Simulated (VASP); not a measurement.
# MgSnO2 (R-3m) in VASP: further runs

One crystal, MgSnO2, is run at these levels: PBE; tasks: relaxation of cell and atoms.

Program: VASP 6.6.1. These are calculated values, not measurements. Logs are shortened: lines on timing, memory, paths and dates and some standing lists are left out, and cuts for length are marked.

## 1. The crystal as given

Symmetry: R-3m, No. 166, trigonal system. The conventional cell has a = 3.037 Å, b = 3.037 Å, c = 21.192 Å, α = 90.00°, β = 90.00°, γ = 120.00°. Mg (site symmetry -3m) is surrounded by 6 O at 2.71 Å and 6 Mg at 3.04 Å. Around Sn (site symmetry -3m) lie 6 O at 2.29 Å. O (site symmetry 3m) has 3 Sn at 2.29 Å as nearest neighbours.

The cell was built by a generator and needn't be a form met in nature.

## 2. Relaxation of cell and atoms, PBE

The input, INCAR:

```
PREC     = Normal         # precision mode
ENCUT    = 520            # plane-wave cutoff, eV
EDIFF    = 1E-4           # SCF threshold, eV
ISMEAR   = 0              # smearing method
SIGMA    = 0.15           # smearing width, eV
LREAL    = False          # projectors in reciprocal space
LASPH    = True           # aspherical terms in the spheres
NELM     = 60             # most SCF steps
ALGO     = Fast           # electronic algorithm
ISIF     = 3              # what is computed and relaxed
LWAVE    = False          # write WAVECAR
LCHARG   = False          # write CHGCAR
GGA      = PE             # functional
IBRION   = 2              # ionic algorithm
NSW      = 24             # ionic steps
EDIFFG   = -0.08          # ionic threshold
```

The input, KPOINTS:

```
regular mesh
0
Gamma
  6 6 6
```

The input, POSCAR:

```
MgSnO2
1.0
    1.5184237000      0.8766623300      7.0639080400
   -1.5184237000      0.8766623300      7.0639080400
    0.0000000000     -1.7533246600      7.0639080400
Mg Sn O
1 1 2
Direct
    0.5000000000      0.5000000000      0.5000000000
    0.0000000000      0.0000000000      0.0000000000
    0.2640000000      0.2640000000      0.2640000000
    0.7360000000      0.7360000000      0.7360000000
```

Potentials or basis: VASP PAW PBE potentials, release 64 (Mg, Sn_d, O).

The run is started by

```sh
$ cat potpaw_PBE.64/Mg/POTCAR potpaw_PBE.64/Sn_d/POTCAR potpaw_PBE.64/O/POTCAR > POTCAR
$ mpirun -np 1 vasp_std > vasp.out
```

OUTCAR:

```text
PREC = Normal
   ENCUT = 520
   EDIFF = 1E-4
   ISMEAR = 0
   LREAL = False
   LASPH = True
   NELM = 60
   ISIF = 3
   GGA = PE
   IBRION = 2
   NSW = 24
   EDIFFG = -0.08

 ion  position               nearest neighbor table
   1  0.500  0.500  0.500-   3 2.71   4 2.71   3 2.71   3 2.71   4 2.71   4 2.71
   2  0.000  0.000  0.000-   4 2.29   3 2.29   4 2.29   4 2.29   3 2.29   3 2.29
   3  0.264  0.264  0.264-   2 2.29   2 2.29   2 2.29   1 2.71   1 2.71   1 2.71
   4  0.736  0.736  0.736-   2 2.29   2 2.29   2 2.29   1 2.71   1 2.71   1 2.71

  LATTYP: Found a trigonal (rhomboedric) cell.
 ALAT       =     7.2782514501
 COS(alpha) =     0.9129513920

  Lattice vectors:

 A1 = (   1.5184237000,   0.8766623300,   7.0639080400)
 A2 = (  -1.5184237000,   0.8766623300,   7.0639080400)
 A3 = (   0.0000000000,  -1.7533246600,   7.0639080400)

Analysis of symmetry for initial positions (statically):
=====================================================================
 Subroutine PRICEL returns:
 Original cell was already a primitive cell.

 Routine SETGRP: Setting up the symmetry group for a
 trigonal (rhombohedral) supercell.

 Subroutine GETGRP returns: Found 12 space group operations
 (whereof 12 operations were pure point group operations)
 out of a pool of 12 trial point group operations.

The static configuration has the point symmetry D_3d.

Analysis of symmetry for dynamics (positions and initial velocities):
=====================================================================
 Subroutine PRICEL returns:
 Original cell was already a primitive cell.

 Routine SETGRP: Setting up the symmetry group for a
 trigonal (rhombohedral) supercell.

 Subroutine GETGRP returns: Found 12 space group operations
 (whereof 12 operations were pure point group operations)
 out of a pool of 12 trial point group operations.

The dynamic configuration has the point symmetry D_3d.

 Subroutine INISYM returns: Found 12 space group operations
 (whereof 12 operations are pure point group operations),
 and found     1 'primitive' translations

----------------------------------------------------------------------------------------

                                     Primitive cell

  volume of cell :      56.4185

  direct lattice vectors                    reciprocal lattice vectors
     1.518423700  0.876662330  7.063908040     0.329288854  0.190115009  0.047188232
    -1.518423700  0.876662330  7.063908040    -0.329288854  0.190115009  0.047188232
     0.000000000 -1.753324660  7.063908040     0.000000000 -0.380230018  0.047188232

  length of vectors
     7.278251450  7.278251450  7.278251449     0.383146963  0.383146963  0.383146964
[... 107 lines left out ...]
  Fermi-wavevector in a.u.,A,eV,Ry     =   1.296145  2.449359 22.857682  1.679992
  Thomas-Fermi vector in A             =   2.427620
   LORBIT       =      0    0 simple, 1 ext, 2 COOP (PROOUT), +10 PAW based schemes
   GGA     = PE    functional components
   LHFCALC =     F    Hartree Fock is set to
   AEXX    =    0.0000 exact exchange contribution
   IVDW    =     0    specifies the selected vdW correction
   LEPSILON=     F    determine dielectric tensor
   LRPA    =     F    only Hartree local field effects (RPA)
 conjugate gradient relaxation of ions
 non-spin polarized calculation
 RMM-DIIS sequential band-by-band and
 Gauss-broadening in eV      SIGMA  =   0.15
  energy-cutoff  :      520.00
  volume of cell :       56.42
 maximum number of plane-waves:      1541
   NGX = 27   NGY = 27   NGZ = 27

--------------------------------------- Ionic step        1  -------------------------------------------

 number of electron      28.0000004 magnetization

 Free energy of the ion-electron system (eV)
  ---------------------------------------------------
  ext. energy  EPLUGINS =         0.00000000
  ---------------------------------------------------
  free energy    TOTEN  =       -18.21302905 eV

  energy without entropy =      -18.17863180  energy(sigma->0) =      -18.19583042

------------------------ aborting loop because EDIFF is reached ----------------------------------------

  FORCE on cell =-STRESS in cart. coord.  units (eV):
  Direction    XX          YY          ZZ          XY          YZ          ZX
  --------------------------------------------------------------------------------------
  -------------------------------------------------------------------------------------
  Total        5.5014175      5.5014175     -5.3051445      0.0000000     -0.0000000     -0.0000000
  in kB      156.2296939    156.2296932   -150.6559160      0.0000000     -0.0000000     -0.0000000
  external PRESSURE =      53.9344904 kB  Pullay stress =       0.0000000 kB
[... 95 lines left out ...]
  FREE ENERGIE OF THE ION-ELECTRON SYSTEM (eV)
  ---------------------------------------------------
  free  energy   TOTEN  =       -19.2882848178 eV

  energy  without entropy=      -19.2678120636  energy(sigma->0) =      -19.27804844

 E-fermi :   5.9081     XC(G=0):  -9.8983

 val. band max:        5.8072159429   @ k =  -0.1667   0.3333   0.1667
 cond. band min:       5.9242390927   @ k =   0.1667   0.1667   0.1667
 fundamental gap:      0.1170231498
 Fermi energy:         5.9081335889

 k-point     1 :       0.0000    0.0000    0.0000
  band No.  band energies     occupation
      1     -15.9361      2.00000
      2     -15.9079      2.00000
      3     -15.9079      2.00000
      4     -15.8441      2.00000
      5     -15.8441      2.00000
      6     -13.3703      2.00000
[... 493 lines left out ...]
     17       9.8808      0.00000
     18      11.2914      0.00000

 [... further k-points ...]

[... ionic steps 4 to 14 ...]

--------------------------------------- Ionic step       15  -------------------------------------------

 number of electron      27.9999999 magnetization

------------------------ aborting loop because EDIFF is reached ----------------------------------------
[... 71 lines left out ...]
--------------------------------------- Ionic step       17  -------------------------------------------

 number of electron      27.9999999 magnetization

 Free energy of the ion-electron system (eV)
  ---------------------------------------------------
  ext. energy  EPLUGINS =         0.00000000
  ---------------------------------------------------
  free energy    TOTEN  =       -21.79343168 eV

  energy without entropy =      -21.79099699  energy(sigma->0) =      -21.79221434

 E-fermi :   6.4995     XC(G=0): -10.9402

 val. band max:        6.4750746963   @ k =   0.5000   0.5000   0.5000
 cond. band min:       6.5588344749   @ k =   0.5000   0.5000  -0.0000
 fundamental gap:      0.0837597786
 Fermi energy:         6.4994689611

 k-point     1 :       0.0000    0.0000    0.0000
  band No.  band energies     occupation
      1     -14.9789      2.00000
      2     -14.9789      2.00000
      3     -14.9373      2.00000
      4     -14.7668      2.00000
      5     -14.7668      2.00000
      6     -11.7878      2.00000
[... 526 lines left out ...]
  FREE ENERGIE OF THE ION-ELECTRON SYSTEM (eV)
  ---------------------------------------------------
  free  energy   TOTEN  =       -21.7934316833 eV

  energy  without entropy=      -21.7909969947  energy(sigma->0) =      -21.79221434

 reached required accuracy - stopping structural energy minimisation
```

OSZICAR:

```text
N       E                     dE             d eps       ncg     rms          rms(c)
DAV:   1     0.256704173964E+03    0.25670E+03   -0.14311E+04  1202   0.202E+03
DAV:   2     0.878824246268E+01   -0.24792E+03   -0.23774E+03  1392   0.476E+02
DAV:   3    -0.205937159195E+02   -0.29382E+02   -0.28726E+02  1348   0.150E+02
[... 163 lines left out ...]
RMM:   6    -0.217934445979E+02   -0.31302E-04   -0.61228E-04  1146   0.283E-01
  16 F= -.21793445E+02 E0= -.21792234E+02  d E =-.491521E-01
       N       E                     dE             d eps       ncg     rms          rms(c)
DAV:   1    -0.217935981592E+02   -0.18486E-03   -0.10234E-02  1254   0.115E+00    0.919E-02
RMM:   2    -0.217934489657E+02    0.14919E-03   -0.44665E-04  1077   0.231E-01    0.295E-02
RMM:   3    -0.217934316833E+02    0.17282E-04   -0.71955E-05   643   0.985E-02
  17 F= -.21793432E+02 E0= -.21792214E+02  d E =-.491392E-01
```

Wall time 9.9 min (1 thread of AMD EPYC 9R45 (Zen 5), shared host); peak memory 0.26 GiB.

What came out:

```
Free energy                            : -21.7934 eV
Relaxed volume                         : 12.86 Å³/atom
Relaxed cell                           : a = 6.043 Å, b = 6.043 Å, c = 6.043 Å, α = 30.84°, β = 30.84°, γ = 30.84°
Space group after relaxing (to 0.05 Å) : R-3m (No. 166)
Energy gained by relaxing              : 895.1 meV/atom
Ionic steps                            : 17
Pressure after relaxing                : 0.4 GPa
Largest force after relaxing           : 0.073 eV/Å
Band gap on the k mesh                 : 0.08 eV, indirect (least direct gap 1.35 eV)
```

Forces in eV/Å, atoms in the order of the input:
```
Mg   0.000  0.000  0.000
Sn   0.000  0.000  0.000
O    0.000  0.000  0.073
O    0.000  0.000 -0.073
```

Stress tensor (GPa, compression positive):
```
 0.82  0.00  0.00
 0.00  0.82  0.00
 0.00  0.00 -0.32
```

The path:
```csv
step,energy change (eV),largest force (eV/Å),pressure (GPa),volume (Å³)
1,0.0000,0.1054,5.39,56.42
2,-0.7618,0.7993,0.51,60.05
3,-1.0753,1.6003,-3.91,62.91
4,-1.1240,1.8764,-5.67,63.91
5,-1.8123,2.5741,-4.29,59.98
6,-0.6674,0.3394,16.76,45.44
7,-1.7161,2.1241,1.14,53.97
8,-2.2684,0.9774,0.65,52.62
9,-2.3617,0.0562,0.55,51.74
10,-2.9418,0.6866,2.15,51.48
11,-2.8555,2.8781,7.91,49.04
12,-3.1969,1.7075,3.69,50.68
13,-3.5311,0.5221,-4.11,53.72
14,-3.5313,0.5567,-4.01,53.61
15,-3.5665,0.2044,3.42,50.46
16,-3.5804,0.0850,0.28,51.50
17,-3.5804,0.0731,0.44,51.46
```

Final structure:
```
CELL_PARAMETERS angstrom
1.60710 0.92786 5.75133
-1.60710 0.92786 5.75133
0.00000 -1.85572 5.75133
ATOMIC_POSITIONS crystal
Mg 0.50000 0.50000 0.50000
Sn 0.00000 0.00000 0.00000
O 0.23207 0.23207 0.23207
O 0.76793 0.76793 0.76793
```

Caveat: spin-orbit coupling is left out, which moves the levels of the heavy elements; the relaxation stopped at a loose force limit of 0.08 eV/Å, so its end isn't a converged minimum.

## 3. Relaxation of cell and atoms, PBE

This run uses another cell than the first one, of 13.85 Å³/atom, 0.982 times its volume.

INCAR is that of step 2.

The input, KPOINTS:

```
regular mesh
0
Gamma
  6 6 3
```

The input, POSCAR:

```
MgSnO2
1.0
    3.2652915900     -1.5435071000      0.0000000000
    3.2652915900      1.5435071000      0.0000000000
   -3.1001501800      0.0000000000      5.4943992900
Mg Sn O
1 1 2
Direct
    0.0000000000      0.0000000000      0.5000000000
    0.0000000000      0.0000000000      0.0000000000
    0.4247229400      0.4247229400      0.7478557800
    0.5752770600      0.5752770600      0.2521442200
```

Potentials or basis: VASP PAW PBE potentials, release 64 (Mg, Sn_d, O).

The run is started by

```sh
$ cat potpaw_PBE.64/Mg/POTCAR potpaw_PBE.64/Sn_d/POTCAR potpaw_PBE.64/O/POTCAR > POTCAR
$ mpirun -np 1 vasp_std > vasp.out
```

OUTCAR:

```text
PREC = Normal
   ENCUT = 520
   EDIFF = 1E-4
   ISMEAR = 0
   LREAL = False
   LASPH = True
   NELM = 60
   ISIF = 3
   GGA = PE
   IBRION = 2
   NSW = 24
   EDIFFG = -0.08

 ion  position               nearest neighbor table
   1  0.000  0.000  0.500-   4 2.41   4 2.41   3 2.41   3 2.41   3 2.42   4 2.42   2 3.15   2 3.15
                             2 3.59   2 3.59   2 3.59   2 3.59
   2  0.000  0.000  0.000-   4 2.09   4 2.09   3 2.09   3 2.09   1 3.15   1 3.15   1 3.59   1 3.59
                             1 3.59   1 3.59
   3  0.425  0.425  0.748-   2 2.09   2 2.09   1 2.41   1 2.41   1 2.42
   4  0.575  0.575  0.252-   2 2.09   2 2.09   1 2.41   1 2.41   1 2.42

  LATTYP: Found a base centered monoclinic cell.
 ALAT       =     6.5305831800
 B/A-ratio  =     0.4727011532
 C/A-ratio  =     0.9660198485
 COS(beta)  =    -0.4914108233

  Lattice vectors:

 A1 = (   3.2652915900,  -1.5435071000,   0.0000000000)
[... 810 lines left out ...]

--------------------------------------- Ionic step       16  -------------------------------------------

 number of electron      28.0000005 magnetization

------------------------ aborting loop because EDIFF is reached ----------------------------------------
[... 71 lines left out ...]
--------------------------------------- Ionic step       18  -------------------------------------------

 number of electron      28.0000001 magnetization

 Free energy of the ion-electron system (eV)
  ---------------------------------------------------
  ext. energy  EPLUGINS =         0.00000000
  ---------------------------------------------------
  free energy    TOTEN  =       -21.80616653 eV

  energy without entropy =      -21.80340766  energy(sigma->0) =      -21.80478710

 E-fermi :   6.3745     XC(G=0): -10.9734

 val. band max:        6.2207278148   @ k =  -0.3333   0.3333   0.3333
 cond. band min:       6.5287919350   @ k =   0.5000   0.0000  -0.0000
 fundamental gap:      0.3080641202
 Fermi energy:         6.3745029289

 k-point     1 :       0.0000    0.0000    0.0000
  band No.  band energies     occupation
      1     -15.1690      2.00000
      2     -15.0908      2.00000
      3     -15.0711      2.00000
      4     -14.9116      2.00000
      5     -14.8657      2.00000
      6     -11.8467      2.00000
[... 526 lines left out ...]
  FREE ENERGIE OF THE ION-ELECTRON SYSTEM (eV)
  ---------------------------------------------------
  free  energy   TOTEN  =       -21.8061665318 eV

  energy  without entropy=      -21.8034076643  energy(sigma->0) =      -21.80478710

 reached required accuracy - stopping structural energy minimisation
```

OSZICAR:

```text
N       E                     dE             d eps       ncg     rms          rms(c)
DAV:   1     0.262861403193E+03    0.26286E+03   -0.14482E+04  1254   0.202E+03
DAV:   2     0.564778750801E+01   -0.25721E+03   -0.24834E+03  1500   0.481E+02
DAV:   3    -0.225229654726E+02   -0.28171E+02   -0.27693E+02  1414   0.149E+02
[... 127 lines left out ...]
RMM:   3    -0.218050660343E+02    0.54580E-04   -0.28477E-04   893   0.179E-01
  17 F= -.21805066E+02 E0= -.21803795E+02  d E =-.150178E-02
       N       E                     dE             d eps       ncg     rms          rms(c)
DAV:   1    -0.218057056927E+02   -0.58508E-03   -0.47634E-01  1226   0.541E+00    0.157E-01
RMM:   2    -0.218062178093E+02   -0.51212E-03   -0.91387E-03  1386   0.808E-01    0.696E-02
RMM:   3    -0.218061665318E+02    0.51277E-04   -0.77458E-04  1256   0.291E-01
  18 F= -.21806167E+02 E0= -.21804787E+02  d E =-.110050E-02
```

CONTCAR:

```text
MgSnO2
   1.00000000000000
     2.7989510452857806   -1.5456939828974683    0.0958515664177124
     2.7989510452857806    1.5456939828974683    0.0958515664177124
    -2.4581371361806013    0.0000000000000000    5.8079459457221816
  Mg              Sn              O
     1     1     2
Direct
     0.0000000000000000    0.0000000000000000    0.5000000000000000
     0.0000000000000000    0.0000000000000000    0.0000000000000000
     0.4039905665420949    0.4039905665420949    0.6928415844190696
     0.5960094334579052    0.5960094334579052    0.3071584155809302

  0.00000000E+00  0.00000000E+00  0.00000000E+00
  0.00000000E+00  0.00000000E+00  0.00000000E+00
  0.00000000E+00  0.00000000E+00  0.00000000E+00
  0.00000000E+00  0.00000000E+00  0.00000000E+00
```

Run time: 2.2 min. Hardware: 1 thread of AMD EPYC 9R45 (Zen 5), shared host; peak memory 0.14 GiB.

What came out:

- Free energy: -21.8062 eV
- Relaxed volume: 12.75 Å³/atom
- Relaxed cell: a = 3.199 Å, b = 3.199 Å, c = 6.307 Å, α = 108.27°, β = 108.27°, γ = 57.79°
- Space group after relaxing (to 0.05 Å): C2/m (No. 12)
- Energy gained by relaxing: 557.7 meV/atom
- Ionic steps: 18
- Pressure after relaxing: -0.3 GPa
- Largest force after relaxing: 0.053 eV/Å
- Band gap on the k mesh: 0.31 eV, indirect (least direct gap 0.37 eV)

Forces on the atoms (eV/Å):
```
Mg   0.000  0.000  0.000
Sn   0.000  0.000  0.000
O   -0.050  0.000  0.019
O    0.050  0.000 -0.019
```

The path:
| step | energy change (eV) | largest force (eV/Å) | pressure (GPa) | volume (Å³) |
| --- | --- | --- | --- | --- |
| 1 | 0.0000 | 4.2151 | 10.73 | 55.38 |
| 2 | -1.4611 | 0.7831 | -11.62 | 62.83 |
| 3 | -1.4622 | 0.9140 | -10.96 | 62.48 |
| 4 | -2.0579 | 0.2030 | -6.16 | 55.35 |
| 5 | -2.1295 | 0.4359 | -2.47 | 52.77 |
| 6 | -2.2024 | 0.0809 | -0.95 | 51.23 |
| 7 | -2.2073 | 0.2721 | 1.60 | 50.14 |
| 8 | -2.2104 | 0.1908 | 1.46 | 50.47 |
| 9 | -2.2105 | 0.1589 | 0.77 | 50.60 |
| 10 | -2.2106 | 0.1729 | 1.17 | 50.54 |
| 11 | -2.2229 | 0.0970 | -0.28 | 50.98 |
| 12 | -2.2229 | 0.0933 | -0.40 | 50.99 |
| 13 | -2.2273 | 0.0911 | 0.09 | 50.81 |
| 14 | -2.2281 | 0.0995 | 0.40 | 50.70 |
| 15 | -2.2294 | 0.0908 | -0.21 | 50.95 |
| 16 | -2.2296 | 0.0804 | -0.99 | 51.09 |
| 17 | -2.2296 | 0.0921 | -0.53 | 51.03 |
| 18 | -2.2307 | 0.0532 | -0.33 | 50.98 |

Final structure:
```
Mg Sn O
1.0
     2.79895   -1.54569    0.09585
     2.79895    1.54569    0.09585
    -2.45814    0.00000    5.80795
Mg Sn O
1 1 2
Cartesian
  -1.2291 0.0000 2.9040
  0.0000 0.0000 0.0000
  0.5584 0.0000 4.1014
  2.5814 0.0000 1.8982
```

Levels at points of the mesh, in eV from the valence-band top:
| k point | band 12 | band 13 | band 14 | band 15 | band 16 | band 17 |
| --- | --- | --- | --- | --- | --- | --- |
| (0.00, 0.00, 0.00) | -1.73 | -1.72 | -1.44 | 3.62 | 6.48 | 9.00 |
| (0.50, 0.00, 0.00) | -2.42 | -1.97 | -0.95 | 0.31 | 5.72 | 6.67 |
| (0.50, 0.50, 0.00) | -2.66 | -1.79 | -0.75 | 0.57 | 5.25 | 6.87 |

Caveat: spin-orbit coupling is left out, which moves the levels of the heavy elements; an odd mesh through Γ misses points on the zone boundary, where band edges often lie; the relaxation stopped at a loose force limit of 0.08 eV/Å, so its end isn't a converged minimum.

(Part 1 of 2 ends here.)
